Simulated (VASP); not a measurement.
NaCl (rock salt):

```xyz
2
Lattice="0.0000 2.8200 2.8200 2.8200 0.0000 2.8200 2.8200 2.8200 0.0000" Properties=species:S:1:pos:R:3 pbc="T T T"
Na     0.0000     0.0000     0.0000
Cl     2.8200     2.8200     2.8200
```

The lowest empty band near Γ, direction [111], from PBE with spin-orbit coupling in VASP (PAW); its two spin partners are averaged. The gap over the points computed is 5.06 eV, and the next band on that side lies 6.01 eV away at the edge.

Run with 400 eV cut-off, 9×9×9 Γ-centred mesh, Gaussian smearing of 0.050 eV, potentials Na_pv Cl.

```tsv
distance from the edge in k (1/Å)	distance in energy (meV)
0.018	3.1
0.025	6.0
0.035	11.7
0.050	23.8
0.070	46.4
```

### Question
Fit E(1 + αE) = ħ²k²/2m* (ħ²/2m0 = 3.810 eV Å²) and predict the row at 0.095 1/Å.

### Answer
The rows don't resolve α, so a parabola serves: the electron mass is m* = 0.402 m0, and so 85.6 meV. The run gave 84.7 meV, -0.9 meV from the fit.

Left out are points under 3 meV from the edge, since the levels carry 0.1 meV, and points farther than half the way to the next band.

The compound is NaCl in the rock salt structure. The cell was not relaxed at this level.
